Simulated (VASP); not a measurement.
## Cd3SbP: structure and properties in VASP

Aim: relax Cd3SbP, then compute properties on the relaxed cell. The steps: rough relaxation of the start cell, relaxing cell and atoms (LDA), second relaxation, density, ELF and potential (LDA), band structure (LDA), density of states (LDA), bands along the symmetry lines (LDA + SOC) and total and projected DOS (LDA), changed input. The cell is invented: it takes the structure of a Materials Project entry for Ca3SbP (space group 221 there), with some of its atoms replaced by other elements, volume scaled by an estimate. It may not be a known or stable phase.

Program: VASP 6.6.1. Level of theory: LDA; plane waves and PAW (Sb, Cd, P), in the first sound run; inputs show where later runs differ. Results are calculated unless marked as measured.

## Step 1: The structure

Before any relaxation, the start is as follows. It takes space group Pm-3m (No. 221, cubic). The conventional cell has a = 5.383 Å, b = 5.383 Å, c = 5.383 Å, α = 90.00°, β = 90.00°, γ = 90.00°. Nearest to Sb lie 12 Cd at 3.81 Å. Cd has 2 P at 2.69 Å nearest. P has 6 Cd at 2.69 Å nearest. It derives from Ca3SbP. it takes the structure of a Materials Project entry for Ca3SbP (space group 221 there), with some of its atoms replaced by other elements, volume scaled by an estimate. Farther neighbours are not listed.

## Step 2: Rough relaxation of the start cell

The start is only an estimate, so a cheap relaxation brings it near a minimum before any careful run. LDA, the lowest rung, knows the local density alone.

INCAR

```
SYSTEM = Cd3SbP
PREC = Normal
ENCUT = 400
EDIFF = 1E-05
NELM = 60
ISMEAR = 0
SIGMA = 0.05
LREAL = .FALSE.
ALGO = Fast
GGA = CA
NBANDS = 29
LORBIT = 11
LWAVE = .FALSE.
LCHARG = .FALSE.
KPAR = 2
IBRION = 2
NSW = 40
ISIF = 3
EDIFFG = -0.04
```

POSCAR

```
Cd3SbP
1.0
    5.3827050000      0.0000000000      0.0000000000
    0.0000000000      5.3827050000      0.0000000000
    0.0000000000      0.0000000000      5.3827050000
Sb Cd P
1 3 1
Direct
    0.0000000000      0.0000000000      0.0000000000
    0.0000000000      0.5000000000      0.5000000000
    0.5000000000      0.0000000000      0.5000000000
    0.5000000000      0.5000000000      0.0000000000
    0.5000000000      0.5000000000      0.5000000000
```

KPOINTS

```
Automatic mesh
0
Gamma
3 3 3
0 0 0
```

The projector-augmented-wave data sets are Sb, Cd and P (LDA family, release 64).

Launch:

```bash
> mpirun -np 2 vasp_std
```

Log:

```text
[banner, memory and clock lines left out]
running    2 mpi-ranks, on    1 nodes
 distrk:  each k-point on    1 cores,    2 groups
 distr:  one band on    1 cores,    1 groups

 POSCAR found type information on POSCAR SbCdP
 POSCAR found :  3 types and       5 ions
 LDA part: xc-table for (Slater(with rela. corr.)+CA(PZ))
 , standard interpolation
 POSCAR, INCAR and KPOINTS ok, starting setup
 FFT: planning ... GRIDC
 FFT: planning ... GRID_SOFT
 FFT: planning ... GRID
 WAVECAR not read
 entering main loop
       N       E                     dE             d eps       ncg     rms          rms(c)
DAV:   1     0.267056324719E+03    0.26706E+03   -0.18017E+04   240   0.113E+03
DAV:   2     0.990115074438E+00   -0.26607E+03   -0.25599E+03   252   0.318E+02
DAV:   3    -0.132635645772E+02   -0.14254E+02   -0.14023E+02   247   0.773E+01
DAV:   4    -0.134314283600E+02   -0.16786E+00   -0.16770E+00   252   0.725E+00
DAV:   5    -0.134337022921E+02   -0.22739E-02   -0.22738E-02   252   0.856E-01    0.652E+00
RMM:   6    -0.127249541059E+02    0.70875E+00   -0.16764E+00   232   0.671E+00    0.504E+00
RMM:   7    -0.126852284542E+02    0.39726E-01   -0.33326E-01   232   0.232E+00    0.210E+00
RMM:   8    -0.126748702314E+02    0.10358E-01   -0.26610E-02   232   0.891E-01    0.653E-01
RMM:   9    -0.126741553090E+02    0.71492E-03   -0.55720E-03   232   0.437E-01    0.161E-01
RMM:  10    -0.126741864562E+02   -0.31147E-04   -0.10865E-03   232   0.191E-01    0.579E-02
RMM:  11    -0.126742121350E+02   -0.25679E-04   -0.36716E-04   232   0.156E-01    0.579E-02
RMM:  12    -0.126742026001E+02    0.95348E-05   -0.87613E-05   206   0.636E-02
   1 F= -.12674203E+02 E0= -.12668244E+02  d E =-.126742E+02
 curvature:   0.00 expect dE= 0.000E+00 dE for cont linesearch  0.000E+00
 trial: gam= 0.00000 g(F)=  0.000E+00 g(S)=  0.170E+01 ort = 0.000E+00 (trialstep = 0.100E+01)
 search vector abs. value=  0.170E+01
 bond charge predicted
       N       E                     dE             d eps       ncg     rms          rms(c)
DAV:   1    -0.441857050398E+02   -0.31511E+02   -0.55146E+02   247   0.213E+02    0.434E+01
RMM:   2    -0.145810919826E+02    0.29605E+02   -0.15346E+02   232   0.989E+01    0.896E+00
RMM:   3    -0.138129461872E+02    0.76815E+00   -0.70080E+00   232   0.192E+01    0.615E+00
RMM:   4    -0.137042578526E+02    0.10869E+00   -0.95174E-01   232   0.516E+00    0.300E+00
RMM:   5    -0.136785141831E+02    0.25744E-01   -0.14989E-01   232   0.299E+00    0.178E+00
RMM:   6    -0.136798119564E+02   -0.12978E-02   -0.44375E-02   232   0.113E+00    0.355E-01
RMM:   7    -0.136803125865E+02   -0.50063E-03   -0.66290E-03   232   0.432E-01    0.193E-01
RMM:   8    -0.136804023079E+02   -0.89721E-04   -0.12063E-03   227   0.201E-01    0.122E-01
RMM:   9    -0.136804128820E+02   -0.10574E-04   -0.32586E-04   221   0.104E-01    0.329E-02
RMM:  10    -0.136804164636E+02   -0.35816E-05   -0.78158E-05   201   0.596E-02
   2 F= -.13680416E+02 E0= -.13670956E+02  d E =-.100621E+01
 trial-energy change:   -1.006214  1 .order   -0.924979   -1.700515   -0.149443
 step:   1.0721(harm=  1.0963)  dis= 0.00000  next Energy=   -13.685832 (dE=-0.101E+01)
 bond charge predicted
       N       E                     dE             d eps       ncg     rms          rms(c)
DAV:   1    -0.138334213495E+02   -0.15301E+00   -0.31123E+00   242   0.182E+01    0.280E+00
RMM:   2    -0.136967781799E+02    0.13664E+00   -0.43263E-01   232   0.589E+00    0.104E+00
RMM:   3    -0.136870252734E+02    0.97529E-02   -0.32925E-02   232   0.931E-01    0.719E-01
RMM:   4    -0.136851138945E+02    0.19114E-02   -0.36034E-03   232   0.306E-01    0.315E-01
RMM:   5    -0.136847960067E+02    0.31789E-03   -0.84686E-04   232   0.159E-01    0.932E-02
RMM:   6    -0.136847897890E+02    0.62177E-05   -0.20330E-04   232   0.966E-02    0.383E-02
RMM:   7    -0.136847867830E+02    0.30060E-05   -0.26647E-05   156   0.353E-02
   3 F= -.13684787E+02 E0= -.13674805E+02  d E =-.101058E+01
 curvature:  -0.51 expect dE=-0.307E-03 dE for cont linesearch -0.307E-03
 trial: gam= 0.00000 g(F)=  0.437E-63 g(S)=  0.597E-03 ort =-0.319E-01 (trialstep = 0.101E+01)
 search vector abs. value=  0.597E-03
 reached required accuracy - stopping structural energy minimisation
```

The job ended after 7 s (2 MPI ranks of Intel Xeon Platinum 8488C (Sapphire Rapids), shared host; peak memory 0.28 GiB).

Lines that name or quote the potential files are left out of all logs, and their timing lines are given in words.

OUTCAR, selected parts (step 2):

```text
ion  position               nearest neighbor table
   1  0.000  0.000  0.000-
   2  0.000  0.500  0.500-   5 2.69   5 2.69
   3  0.500  0.000  0.500-   5 2.69   5 2.69
   4  0.500  0.500  0.000-   5 2.69   5 2.69
   5  0.500  0.500  0.500-   2 2.69   3 2.69   4 2.69   4 2.69   3 2.69   2 2.69

  LATTYP: Found a simple cubic cell.
 ALAT       =     5.3827050000

 Subroutine GETGRP returns: Found 48 space group operations
 (whereof 48 operations were pure point group operations)

The static configuration has the point symmetry O_h .

 Found      4 irreducible k-points:

   k-points           NKPTS =      4   k-points in BZ     NKDIM =      4   number of bands    NBANDS=     29

   dimension x,y,z NGX =    28 NGY =   28 NGZ =   28
   dimension x,y,z NGXF=    56 NGYF=   56 NGZF=   56

   ENCUT  =  400.0 eV  29.40 Ry    5.42 a.u.   8.78  8.78  8.78*2*pi/ulx,y,z

   NELECT =      46.0000    total number of electrons

 k-points in reciprocal lattice and weights: Automatic mesh
   0.00000000  0.00000000  0.00000000       0.037
   0.33333333  0.00000000  0.00000000       0.222
   0.33333333  0.33333333  0.00000000       0.444
   0.33333333  0.33333333  0.33333333       0.296

 average (electrostatic) potential at core
       1 -89.3288       2 -39.0978       3 -39.0978       4 -39.0978       5 -86.5124

 E-fermi :   3.4617

 k-point     1 :       0.0000    0.0000    0.0000
  band No.  band energies     occupation
    ...
     21       2.6039      2.00000
     22       2.6039      2.00000
     23       3.3387      1.99949
     24       3.3387      1.99949
     25       3.3387      1.99949
     26       3.6614      0.00000
     27       8.7120      0.00000
     28       8.7120      0.00000
     29       8.7120      0.00000

 k-point     2 :       0.3333    0.0000    0.0000
  band No.  band energies     occupation
    ...
     20      -0.0191      2.00000
     21       1.1424      2.00000
     22       2.9011      2.00000
     23       3.1449      2.00000
     24       3.1449      2.00000
     25       5.7046      0.00000
     26       6.4984      0.00000
     27       6.5284      0.00000
     28       7.6008      0.00000
     29       7.6008      0.00000

 k-point     3 :       0.3333    0.3333    0.0000
  band No.  band energies     occupation
    ...
     19      -1.0599      2.00000
     20       0.4241      2.00000
     21       1.9173      2.00000
     22       3.4255      1.69392
     23       3.4629      0.97287
     24       3.7435      0.00000
     25       5.3969      0.00000
     26       6.4154      0.00000
     27       6.4156      0.00000
     28       6.9414      0.00000
    ...

  Total        0.1436564      0.1436564      0.1436564     -0.0000000     -0.0000000     -0.0000000
  in kB        1.8908454      1.8908454      1.8908454     -0.0000000     -0.0000000     -0.0000000
  external PRESSURE =       1.8908454 kB  Pullay stress =       0.0000000 kB

  energy-cutoff  :      400.00
  volume of cell :      121.72
      direct lattice vectors                 reciprocal lattice vectors
     4.955945213  0.000000000  0.000000000     0.201777856  0.000000000 -0.000000000
    -0.000000000  4.955945213  0.000000000    -0.000000000  0.201777856  0.000000000
     0.000000000 -0.000000000  4.955945213    -0.000000000 -0.000000000  0.201777856

 POSITION                                       TOTAL-FORCE (eV/Angst)
 -----------------------------------------------------------------------------------
      0.00000      0.00000      0.00000         0.000000      0.000000      0.000000
      0.00000      2.47797      2.47797        -0.000000      0.000000      0.000000
      2.47797     -0.00000      2.47797         0.000000     -0.000000      0.000000
      2.47797      2.47797      0.00000        -0.000000      0.000000      0.000000
      2.47797      2.47797      2.47797         0.000000      0.000000      0.000000
 -----------------------------------------------------------------------------------
    total drift:                                0.000000      0.000000      0.000000

  FREE ENERGIE OF THE ION-ELECTRON SYSTEM (eV)
  ---------------------------------------------------
  free  energy   TOTEN  =       -13.6847867830 eV

  energy  without entropy=      -13.6648232816  energy(sigma->0) =      -13.67480503

 reached required accuracy - stopping structural energy minimisation

 total charge
# of ion       s       p       d       tot
------------------------------------------
    1        1.193   1.169   0.010   2.373
    2        0.566   0.262   9.512  10.340
    3        0.566   0.262   9.512  10.340
    4        0.566   0.262   9.512  10.340
    5        1.055   1.481   0.000   2.535
--------------------------------------------------
tot          3.945   3.437  28.546  35.928

[... 1 further part left out ...]
```

CONTCAR:

```
Cd3SbP
   1.00000000000000
     4.9559452133908852    0.0000000000000000    0.0000000000000000
    -0.0000000000000000    4.9559452133908852    0.0000000000000000
     0.0000000000000000   -0.0000000000000000    4.9559452133908852
  Sb              Cd              P
     1     3     1
Direct
     0.0000000000000000    0.0000000000000000    0.0000000000000000
     0.0000000000000000    0.5000000000000000    0.5000000000000000
     0.5000000000000000    0.0000000000000000    0.5000000000000000
     0.5000000000000000    0.5000000000000000    0.0000000000000000
     0.5000000000000000    0.5000000000000000    0.5000000000000000
```

The k-mesh is coarse for a metal. This relaxation is a rough one on cheap settings, only to bring the start near its minimum. After so large a change of volume the plane waves of the start cell no longer fit, so the final stress carries a basis-set error. The run keeps the 48 symmetry operations of its start, so it cannot find a distortion of lower symmetry.

Relaxation path:

| step | energy less that of the first step (eV) | largest force (eV/Å) | pressure (GPa) | volume (Å³) |
| --- | --- | --- | --- | --- |
| 1 | 0.0000 | 0.0000 | -7.87 | 155.96 |
| 2 | -1.0062 | 0.0000 | -0.87 | 123.85 |
| 3 | -1.0106 | 0.0000 | 0.19 | 121.72 |

```
conventional cell, symmetrised  before  after   change
                         a (Å)   5.383  4.956   -7.9 %
                         b (Å)   5.383  4.956   -7.9 %
                         c (Å)   5.383  4.956   -7.9 %
              volume (Å³/atom)   31.19  24.34  -21.9 %
```

Final coordinates:

```xyz
5
Lattice="4.9559 0.0000 0.0000 0.0000 4.9559 0.0000 0.0000 0.0000 4.9559" Properties=species:S:1:pos:R:3 pbc="T T T"
Sb    0.0000    0.0000    0.0000
Cd    0.0000    2.4780    2.4780
Cd    2.4780    0.0000    2.4780
Cd    2.4780    2.4780    0.0000
P     2.4780    2.4780    2.4780
```

This step gave:

```yaml
electrons: 46
bands: 29
irreducible_k_points: 4
symmetry_operations: 48
free_energy_toten: -13.68 eV
energy_at_zero_smearing: -13.67 eV
fermi_energy: 3.462 eV
pressure: 0.1891 GPa
metallic: yes
scf_cycles_over_all_ionic_steps: 29
```

It ends with forces that vanish by symmetry and a pressure of 0.19 GPa.

[end of part 1 of 5]

[Lines on the potential files, build, host, timing and source positions are cut from VASP's logs without a mark.]

[Logs are printed without paths, hosts, clocks, repeated set-up lines and the standing remarks that a program may print on its own settings, such as how far it seeks lower states.]

[Hosts, paths, dates, database ids (printed as entryN), source tags and the programs' standing remarks are cut or masked in the printed files.]

[A measured line is paired with the nearest computed mode of its activity, which favours agreement.]

[In band tables of VASP the shares of atoms and orbitals are scaled to a sum of 1 inside the atoms' spheres.]
